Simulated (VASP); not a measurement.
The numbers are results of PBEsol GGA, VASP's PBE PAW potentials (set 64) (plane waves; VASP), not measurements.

The input files of a VASP run:

**INCAR**
```
EDIFFG  =  -0.02
EDIFF  =  1E-6
IBRION  =  2   ! conjugate gradients
ALGO  =  Normal   ! blocked Davidson
ISIF  =  3
LMAXMIX  =  6
LWAVE  =  .FALSE.
LREAL  =  .FALSE.   ! projection in real space or not
SIGMA  =  0.1
NELM  =  100   ! most electronic steps
SYSTEM  =  EuGe2
LCHARG  =  .FALSE.
NSW  =  60   ! most ionic steps
PREC  =  Accurate
LASPH  =  .TRUE.
ENCUT  =  400   ! plane-wave cut-off (eV)
ISMEAR  =  1   ! Methfessel-Paxton
GGA  =  PS   ! PBEsol
```

**KPOINTS**
```
Automatic mesh
0
Gamma
8 8 7
0 0 0
```

POSCAR:
```
EuGe2
1.0
  4.2956773285   0.0000000000   0.0000000000
 -2.1478386643   3.7201654863   0.0000000000
  0.0000000000   0.0000000000   4.0664290117
Eu Ge
1 2
Cartesian
  0.0000000000   0.0000000000   4.0664290117
  2.1478408121   1.2400539220   2.1088513810
 -0.0000021479   2.4801115643   1.9575776307
```

POTCAR, in this order: Eu_2 Ge_d (PBE.64 set). Program: vasp_std.

What VASP printed:

File OUTCAR:
```
 ion  position               nearest neighbor table
   1  0.000  0.000  0.000-   2 3.16   3 3.16   3 3.16   2 3.16   2 3.16   3 3.16   2 3.26   3 3.26
                             3 3.26   2 3.26   2 3.26   3 3.26
   2  0.667  0.333  0.519-   3 2.48   3 2.48   3 2.48   1 3.16   1 3.16   1 3.16   1 3.26   1 3.26
                             1 3.26
   3  0.333  0.667  0.481-   2 2.48   2 2.48   2 2.48   1 3.16   1 3.16   1 3.16   1 3.26   1 3.26
                             1 3.26
  LATTYP: Found a hexagonal cell.
 ALAT       =     4.2956773285
 C/A-ratio  =     0.9466327894
 Subroutine PRICEL returns:
 Original cell was already a primitive cell.
 Subroutine GETGRP returns: Found 12 space group operations
The static configuration has the point symmetry D_3d.
The dynamic configuration has the point symmetry D_3d.
 Subroutine INISYM returns: Found 12 space group operations
 Subroutine IBZKPT returns following result:
 Found     55 irreducible k-points:

 Following reciprocal coordinates:
            Coordinates               Weight
  0.000000  0.000000  0.000000      1.000000
  0.125000  0.000000  0.000000      6.000000
  0.250000  0.000000  0.000000      6.000000
  0.375000  0.000000  0.000000      6.000000
  0.500000  0.000000  0.000000      3.000000
  0.125000  0.125000  0.000000      6.000000
  0.250000  0.125000  0.000000     12.000000
  0.375000  0.125000  0.000000     12.000000
  0.250000  0.250000  0.000000      6.000000
  0.375000  0.250000  0.000000      6.000000
  0.000000  0.000000  0.142857      2.000000
  0.125000  0.000000  0.142857      6.000000
  0.000000  0.125000  0.142857      6.000000
  0.250000  0.000000  0.142857      6.000000
  0.000000  0.250000  0.142857      6.000000
  0.375000  0.000000  0.142857      6.000000
  0.000000  0.375000  0.142857      6.000000
  0.500000  0.000000  0.142857      6.000000
  0.125000  0.125000  0.142857     12.000000
  0.250000  0.125000  0.142857     12.000000
 -0.125000  0.375000  0.142857     12.000000
  0.375000  0.125000  0.142857     12.000000
 -0.125000  0.500000  0.142857     12.000000
  0.250000  0.250000  0.142857     12.000000
  0.375000  0.250000  0.142857     12.000000
  0.000000  0.000000  0.285714      2.000000
  0.125000  0.000000  0.285714      6.000000
  0.000000  0.125000  0.285714      6.000000
  0.250000  0.000000  0.285714      6.000000
  0.000000  0.250000  0.285714      6.000000
  0.375000  0.000000  0.285714      6.000000
  0.000000  0.375000  0.285714      6.000000
  0.500000  0.000000  0.285714      6.000000
  0.125000  0.125000  0.285714     12.000000
  0.250000  0.125000  0.285714     12.000000
 -0.125000  0.375000  0.285714     12.000000
  0.375000  0.125000  0.285714     12.000000
 -0.125000  0.500000  0.285714     12.000000
  0.250000  0.250000  0.285714     12.000000
  0.375000  0.250000  0.285714     12.000000
   k-points           NKPTS =     55   k-points in BZ     NKDIM =     55   number of bands    NBANDS=     22
   number of dos      NEDOS =    301   number of ions     NIONS =      3
   total plane-waves  NPLWV =  21952
   dimension x,y,z NGX =    28 NGY =   28 NGZ =   28
   dimension x,y,z NGXF=    56 NGYF=   56 NGZF=   56
   ions per type =               1   2
   PREC   = accura    normal or accurate (medium, high low for compatibility)
   ISTART =      0    job   : 0-new  1-cont  2-samecut
   ICHARG =      2    charge: 1-file 2-atom 10-const
   ISPIN  =      1    spin polarized calculation?
   LNONCOLLINEAR =      F non collinear calculations
   LSORBIT =      F    spin-orbit coupling
   INIWAV =      1    electr: 0-lowe 1-rand  2-diag
   ENCUT  =  400.0 eV  29.40 Ry    5.42 a.u.   7.01  7.01  6.63*2*pi/ulx,y,z
...
```

### OSZICAR
```
       N       E                     dE             d eps       ncg     rms          rms(c)
DAV:   1     0.242263387093E+03    0.24226E+03   -0.15694E+04  2596   0.316E+03
DAV:   2     0.202096927115E+02   -0.22205E+03   -0.21884E+03  3088   0.621E+02
DAV:   3    -0.128418399363E+02   -0.33052E+02   -0.32736E+02  3460   0.167E+02
DAV:   4    -0.140337999476E+02   -0.11920E+01   -0.11880E+01  2934   0.344E+01
DAV:   5    -0.140888732869E+02   -0.55073E-01   -0.55001E-01  3638   0.827E+00    0.147E+01
DAV:   6    -0.140559125839E+02    0.32961E-01   -0.72314E-02  3770   0.464E+00    0.866E+00
DAV:   7    -0.140488547309E+02    0.70579E-02   -0.51295E-02  3906   0.327E+00    0.332E-01
DAV:   8    -0.140480261366E+02    0.82859E-03   -0.67548E-03  2812   0.147E+00    0.102E-01
DAV:   9    -0.140480212299E+02    0.49066E-05   -0.72100E-04  3844   0.297E-01    0.243E-02
DAV:  10    -0.140480199507E+02    0.12792E-05   -0.32065E-05  2870   0.668E-02    0.136E-02
DAV:  11    -0.140480198621E+02    0.88630E-07   -0.53907E-06  2786   0.200E-02
   1 F= -.14048020E+02 E0= -.14047992E+02  d E =-.140480E+02
       N       E                     dE             d eps       ncg     rms          rms(c)
DAV:   1    -0.140481570886E+02   -0.13714E-03   -0.11008E-02  3520   0.107E+00    0.666E-02
DAV:   2    -0.140480898224E+02    0.67266E-04   -0.31988E-04  3146   0.283E-01    0.336E-02
DAV:   3    -0.140480592007E+02    0.30622E-04   -0.55023E-05  3910   0.107E-01    0.676E-03
DAV:   4    -0.140480584612E+02    0.73946E-06   -0.71640E-06  2934   0.349E-02
   2 F= -.14048058E+02 E0= -.14048020E+02  d E =-.385991E-04
       N       E                     dE             d eps       ncg     rms          rms(c)
DAV:   1    -0.140480581191E+02    0.10816E-05   -0.17955E-06  2022   0.181E-02    0.210E-03
DAV:   2    -0.140480581872E+02   -0.68079E-07   -0.63658E-07  1732   0.155E-02
   3 F= -.14048058E+02 E0= -.14048020E+02  d E =-.383251E-04
       N       E                     dE             d eps       ncg     rms          rms(c)
DAV:   1    -0.140482268401E+02   -0.16872E-03   -0.73805E-03  3868   0.990E-01    0.716E-02
DAV:   2    -0.140481313700E+02    0.95470E-04   -0.28259E-04  3260   0.259E-01    0.350E-02
DAV:   3    -0.140480986345E+02    0.32735E-04   -0.64280E-05  4036   0.106E-01    0.960E-03
DAV:   4    -0.140480962093E+02    0.24251E-05   -0.55334E-06  2826   0.327E-02    0.554E-03
DAV:   5    -0.140480954548E+02    0.75454E-06   -0.37606E-07  1672   0.106E-02
   4 F= -.14048095E+02 E0= -.14048061E+02  d E =-.372676E-04
```

**OUTCAR**
```
------------------------ aborting loop because EDIFF is reached ----------------------------------------
  FORCE on cell =-STRESS in cart. coord.  units (eV):
  Direction    XX          YY          ZZ          XY          YZ          ZX
  --------------------------------------------------------------------------------------
  Total       -0.0218288     -0.0218288     -0.0113202      0.0000000     -0.0000000     -0.0000000
  in kB       -0.5381569     -0.5381568     -0.2790826      0.0000000     -0.0000000     -0.0000000
  external PRESSURE =      -0.4517988 kB  Pullay stress =       0.0000000 kB
  volume of cell :       64.99
      direct lattice vectors                 reciprocal lattice vectors
     4.295468862  0.000000000  0.000000000     0.232803457  0.134409146 -0.000000000
    -2.147734431  3.719984949  0.000000000    -0.000000000  0.268818292 -0.000000000
     0.000000000  0.000000000  4.067051300    -0.000000000 -0.000000000  0.245878384
 POSITION                                       TOTAL-FORCE (eV/Angst)
 -----------------------------------------------------------------------------------
     -2.14773      3.71998      0.00000         0.000000     -0.000000      0.000000
      2.14774      1.23999      2.11096         0.000000     -0.000000      0.019408
     -0.00000      2.47999      1.95609        -0.000000      0.000000     -0.019408
 -----------------------------------------------------------------------------------
    total drift:                                0.000000      0.000000      0.000000
  FREE ENERGIE OF THE ION-ELECTRON SYSTEM (eV)
  ---------------------------------------------------
  free  energy   TOTEN  =       -14.0480954548 eV

  energy  without entropy=      -14.0479924469  energy(sigma->0) =      -14.04806112

 reached required accuracy - stopping structural energy minimisation
```
(Selected blocks of OUTCAR.)

### CONTCAR
```
EuGe2
   1.00000000000000
     4.2954688620401642    0.0000000000000028    0.0000000000000000
    -2.1477344310700772    3.7199849490800929    0.0000000000000000
     0.0000000000000000    0.0000000000000000    4.0670513003387150
  Eu              Ge
     1     2
Direct
     0.0000000000000000    1.0000000000000000    0.0000000000000000
     0.6666669999999968    0.3333330000000032    0.5190399076444930
     0.3333330000000032    0.6666669999999968    0.4809600923555070
```

The 4f electrons are frozen in the core of the lanthanide potential, so 4f levels and their magnetism are missing.

The structure comes from a computed database's EuGe2 entry (P-3m1); how it stands against other phases isn't given here. Its Ge layers are nearly flat and c is shorter than a, whereas real EuGe2 has strongly puckered Ge layers and c longer than a, so this cell isn't a prediction of the known crystal's shape. This run relaxes it. Symmetry was kept, so distortions that lower it aren't found. The start is the result of an earlier pass.
